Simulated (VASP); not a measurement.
VASP ran on this input.

**INCAR**
```
SYSTEM = Mg2Ge
PREC = Accurate
ENCUT = 400
EDIFF = 1E-6
NELM = 60
ALGO = VeryFast
LREAL = .FALSE.
LASPH = .TRUE.
ISMEAR = 0
SIGMA = 0.05
GGA = PE
LMAXMIX = 4
LWAVE = .FALSE.
LCHARG = .FALSE.
ISIF = 2
NELMDL = -1
```

File POSCAR:
```
Mg2Ge
1
    0.0000000000     3.1950000000     3.1950000000
    3.1950000000     0.0000000000     3.1950000000
    3.1950000000     3.1950000000     0.0000000000
Mg Ge
2 1
Direct
  0.2500000000   0.2500000000   0.2500000000
  0.7500000000   0.7500000000   0.7500000000
  0.0000000000   0.0000000000   0.0000000000
```

File KPOINTS:
```
Automatic mesh
0
Gamma
5 5 5
0 0 0
```

POTCAR, in this order: Mg Ge_d (PBE.64 set). Program: vasp_std.

Task: Does this input run properly? What does VASP do?

Result: There is a fault: ALGO = VeryFast starts from random orbitals with almost no delay (NELMDL = -1). The run did not converge; its last values are not results. Against the sound run, the energy per atom (σ→0) goes up by 444.611 eV/atom; the pressure increases by 188.11 GPa; the band gap falls by 0.40 eV.

**standard output**
```
...
RMM:  21     0.132860826052E+04   -0.54551E+00   -0.67008E+00   520   0.683E+01    0.127E+02
RMM:  22     0.132779531315E+04   -0.81295E+00   -0.44381E+00   510   0.661E+01    0.136E+02
RMM:  23     0.132761257744E+04   -0.18274E+00   -0.37755E+00   513   0.643E+01    0.139E+02
RMM:  24     0.132715531002E+04   -0.45727E+00   -0.20995E+00   501   0.625E+01    0.148E+02
RMM:  25     0.132712246475E+04   -0.32845E-01   -0.14693E+00   510   0.608E+01    0.151E+02
RMM:  26     0.132714026111E+04    0.17796E-01   -0.17254E-01   500   0.593E+01    0.155E+02
RMM:  27     0.132709619745E+04   -0.44064E-01   -0.11760E+00   504   0.580E+01    0.158E+02
RMM:  28     0.132697210611E+04   -0.12409E+00   -0.52289E-01   500   0.568E+01    0.163E+02
RMM:  29     0.132695995195E+04   -0.12154E-01   -0.11870E+00   510   0.555E+01    0.164E+02
RMM:  30     0.132713074118E+04    0.17079E+00   -0.10052E+00   510   0.543E+01    0.160E+02
RMM:  31     0.132732071327E+04    0.18997E+00   -0.12976E+00   509   0.531E+01    0.158E+02
RMM:  32     0.132826176215E+04    0.94105E+00   -0.16309E+00   510   0.520E+01    0.143E+02
RMM:  33     0.132890992890E+04    0.64817E+00   -0.32150E+00   510   0.509E+01    0.129E+02
RMM:  34     0.132973933383E+04    0.82940E+00   -0.52565E+00   510   0.500E+01    0.107E+02
RMM:  35     0.133038117953E+04    0.64185E+00   -0.87317E+00   510   0.491E+01    0.783E+01
RMM:  36     0.133076098025E+04    0.37980E+00   -0.10243E+01   510   0.481E+01    0.457E+01
RMM:  37     0.133073789298E+04   -0.23087E-01   -0.11094E+01   510   0.474E+01    0.106E+01
RMM:  38     0.133044506127E+04   -0.29283E+00   -0.83580E+00   510   0.464E+01    0.191E+01
RMM:  39     0.132995526892E+04   -0.48979E+00   -0.66693E+00   510   0.456E+01    0.382E+01
RMM:  40     0.132957255290E+04   -0.38272E+00   -0.40490E+00   517   0.444E+01    0.473E+01
RMM:  41     0.132923768453E+04   -0.33487E+00   -0.32180E+00   510   0.433E+01    0.481E+01
RMM:  42     0.132912333723E+04   -0.11435E+00   -0.14334E+00   510   0.418E+01    0.278E+01
RMM:  43     0.132919157079E+04    0.68234E-01    0.14712E-01   510   0.400E+01    0.159E+01
RMM:  44     0.132911428787E+04   -0.77283E-01   -0.11921E+00   510   0.384E+01    0.767E+00
RMM:  45     0.132877187822E+04   -0.34241E+00   -0.35319E+00   510   0.373E+01    0.319E+00
RMM:  46     0.132841692359E+04   -0.35495E+00   -0.36635E+00   510   0.362E+01    0.996E-01
RMM:  47     0.132809667442E+04   -0.32025E+00   -0.32249E+00   506   0.352E+01    0.747E-01
RMM:  48     0.132779470696E+04   -0.30197E+00   -0.32048E+00   509   0.344E+01    0.220E+00
RMM:  49     0.132751882167E+04   -0.27589E+00   -0.27545E+00   510   0.338E+01    0.303E+00
RMM:  50     0.132729992765E+04   -0.21889E+00   -0.22800E+00   500   0.330E+01    0.287E+00
RMM:  51     0.132710378028E+04   -0.19615E+00   -0.20250E+00   500   0.323E+01    0.274E+00
RMM:  52     0.132686463465E+04   -0.23915E+00   -0.25281E+00   510   0.317E+01    0.433E+00
RMM:  53     0.132667835759E+04   -0.18628E+00   -0.19549E+00   509   0.311E+01    0.396E+00
RMM:  54     0.132651351283E+04   -0.16484E+00   -0.17228E+00   510   0.305E+01    0.398E+00
RMM:  55     0.132635276189E+04   -0.16075E+00   -0.16781E+00   490   0.299E+01    0.439E+00
RMM:  56     0.132619512127E+04   -0.15764E+00   -0.16454E+00   501   0.294E+01    0.460E+00
RMM:  57     0.132604796606E+04   -0.14716E+00   -0.14898E+00   510   0.288E+01    0.509E+00
RMM:  58     0.132587699818E+04   -0.17097E+00   -0.17743E+00   510   0.283E+01    0.535E+00
RMM:  59     0.132571181903E+04   -0.16518E+00   -0.17105E+00   500   0.278E+01    0.574E+00
RMM:  60     0.132553591587E+04   -0.17590E+00   -0.18019E+00   490   0.273E+01

 -----------------------------------------------------------------------------
|                                                                             |
|           W    W    AA    RRRRR   N    N  II  N    N   GGGG   !!!           |
|           W    W   A  A   R    R  NN   N  II  NN   N  G    G  !!!           |
|           W    W  A    A  R    R  N N  N  II  N N  N  G       !!!           |
|           W WW W  AAAAAA  RRRRR   N  N N  II  N  N N  G  GGG   !            |
|           WW  WW  A    A  R   R   N   NN  II  N   NN  G    G                |
|           W    W  A    A  R    R  N    N  II  N    N   GGGG   !!!           |
|                                                                             |
|     The electronic self-consistency was not achieved in the given           |
|     number of steps (NELM). The forces and other quantities evaluated       |
|     might not be reliable so examine the results carefully. If you find     |
|     spurious results, we suggest increasing NELM, if you were close to      |
|     convergence or switching to a different ALGO or adjusting the           |
|     density mixing parameters otherwise.                                    |
|                                                                             |
 -----------------------------------------------------------------------------

   1 F= 0.13255359E+04 E0= 0.13255387E+04  d E =-.557753E-02
```

**OUTCAR**
```
------------------------ aborting loop EDIFF was not reached (unconverged)  ----------------------------
  FORCE on cell =-STRESS in cart. coord.  units (eV):
  Direction    XX          YY          ZZ          XY          YZ          ZX
  --------------------------------------------------------------------------------------
  Total       76.7396355     76.7396355     76.7396355      0.0000000      0.0000000     -0.0000000
  in kB     1884.8974682   1884.8974682   1884.8974682      0.0000000      0.0000000     -0.0000000
  external PRESSURE =    1884.8974682 kB  Pullay stress =       0.0000000 kB
  volume of cell :       65.23
      direct lattice vectors                 reciprocal lattice vectors
     0.000000000  3.195000000  3.195000000    -0.156494523  0.156494523  0.156494523
     3.195000000  0.000000000  3.195000000     0.156494523 -0.156494523  0.156494523
     3.195000000  3.195000000  0.000000000     0.156494523  0.156494523 -0.156494523
  FREE ENERGIE OF THE ION-ELECTRON SYSTEM (eV)
  ---------------------------------------------------
  free  energy   TOTEN  =      1325.5359158739 eV

  energy  without entropy=     1325.5414934082  energy(sigma->0) =     1325.53870464
```
(Selected blocks of OUTCAR.)

To mend it, set ALGO = Normal, remove NELMDL.

The mended run (PBE GGA, plane waves, VASP's PBE PAW potentials (set 64)) converges, and its OSZICAR ends with
```
   1 F= -.82950000E+01 E0= -.82950000E+01  d E =-.258851E-09
```

The compound is Mg2Ge in the antifluorite structure. The cell was not relaxed at this level.
